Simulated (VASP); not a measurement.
Computed with revTPSS meta-GGA, VASP's PBE PAW potentials (set 64) (plane waves; VASP).

VASP input:

### KPOINTS
```
Automatic mesh
0
Gamma
8 8 8
0 0 0
```

### INCAR
```
SYSTEM = MgSe
PREC = Accurate
ENCUT = 520
EDIFF = 1E-7
NELM = 100
ALGO = Normal
LREAL = .FALSE.
LASPH = .TRUE.
ISMEAR = 0
SIGMA = 0.05
METAGGA = RTPSS
LMIXTAU = .TRUE.
LMAXMIX = 4
LWAVE = .FALSE.
LCHARG = .FALSE.
ISIF = 2
```

**POSCAR**
```
MgSe
3.8349850
  0.0000000000   0.7071067993   0.7071067993
  0.7071067993   0.0000000000   0.7071067993
  0.7071067993   0.7071067993   0.0000000000
Mg Se
1 1
Cart
  0.0000000000   0.0000000000   0.0000000000
  0.7071067993   0.7071067993   0.7071067993
```

POTCAR, in this order: Mg Se (PBE.64 set). Program: vasp_std.

Output

**OSZICAR**
```
       N       E                     dE             d eps       ncg     rms          rms(c)
DAV:   1     0.404227196179E+02    0.40423E+02   -0.38293E+03   464   0.892E+02
DAV:   2     0.725744735365E+00   -0.39697E+02   -0.39180E+02   664   0.161E+02
DAV:   3    -0.145486582937E+01   -0.21806E+01   -0.21806E+01   648   0.471E+01
DAV:   4    -0.148239970832E+01   -0.27534E-01   -0.27534E-01   832   0.561E+00
DAV:   5    -0.148241830931E+01   -0.18601E-04   -0.18601E-04   672   0.154E-01    0.331E+00
DAV:   6    -0.164659243201E+01   -0.16417E+00   -0.47081E+00   480   0.339E+01    0.194E+00
DAV:   7    -0.165356080533E+01   -0.69684E-02   -0.10394E+00   552   0.948E+00    0.100E+00
DAV:   8    -0.163592006120E+01    0.17641E-01   -0.49400E-01   496   0.841E+00    0.810E-01
DAV:   9    -0.169604992612E+01   -0.60130E-01   -0.11242E-02   696   0.116E+00    0.475E-01
DAV:  10    -0.176763625948E+01   -0.71586E-01   -0.45025E-02   464   0.275E+00    0.101E-01
DAV:  11    -0.175385508438E+01    0.13781E-01   -0.12457E-02   464   0.142E+00    0.140E-01
DAV:  12    -0.176861661654E+01   -0.14762E-01   -0.62416E-03   464   0.107E+00    0.148E-01
DAV:  13    -0.176860087676E+01    0.15740E-04   -0.20159E-04   624   0.988E-02    0.827E-02
DAV:  14    -0.176864609281E+01   -0.45216E-04   -0.19901E-04   496   0.124E-01    0.292E-02
DAV:  15    -0.176867840025E+01   -0.32307E-04   -0.50875E-05   464   0.710E-02    0.221E-02
DAV:  16    -0.176868515992E+01   -0.67597E-05   -0.27903E-05   496   0.355E-02    0.174E-03
DAV:  17    -0.176869488141E+01   -0.97215E-05   -0.54747E-06   480   0.310E-02    0.222E-03
DAV:  18    -0.176869496000E+01   -0.78586E-07   -0.17087E-07   584   0.575E-03
   1 F= -.17686950E+01 E0= -.17686950E+01  d E =-.179842E-13
```

File OUTCAR:
```
------------------------ aborting loop because EDIFF is reached ----------------------------------------
  FORCE on cell =-STRESS in cart. coord.  units (eV):
  Direction    XX          YY          ZZ          XY          YZ          ZX
  --------------------------------------------------------------------------------------
  Total        0.5192629      0.5192629      0.5192629      0.0000000      0.0000000     -0.0000000
  in kB       20.8603599     20.8603599     20.8603599      0.0000000      0.0000000     -0.0000000
  external PRESSURE =      20.8603599 kB  Pullay stress =       0.0000000 kB
  volume of cell :       39.88
      direct lattice vectors                 reciprocal lattice vectors
     0.000000000  2.711743969  2.711743969    -0.184383189  0.184383189  0.184383189
     2.711743969  0.000000000  2.711743969     0.184383189 -0.184383189  0.184383189
     2.711743969  2.711743969  0.000000000     0.184383189  0.184383189 -0.184383189
 POSITION                                       TOTAL-FORCE (eV/Angst)
 -----------------------------------------------------------------------------------
      0.00000      0.00000      0.00000         0.000000      0.000000     -0.000000
      2.71174      2.71174      2.71174        -0.000000     -0.000000      0.000000
 -----------------------------------------------------------------------------------
    total drift:                                0.000000     -0.000000     -0.000000
  FREE ENERGIE OF THE ION-ELECTRON SYSTEM (eV)
  ---------------------------------------------------
  free  energy   TOTEN  =        -1.7686949600 eV

  energy  without entropy=       -1.7686949600  energy(sigma->0) =       -1.76869496
```
(Selected blocks of OUTCAR.)

The compound is MgSe in the rock salt structure. This cell is one point of a volume scan, at 0.97 of the reference volume.
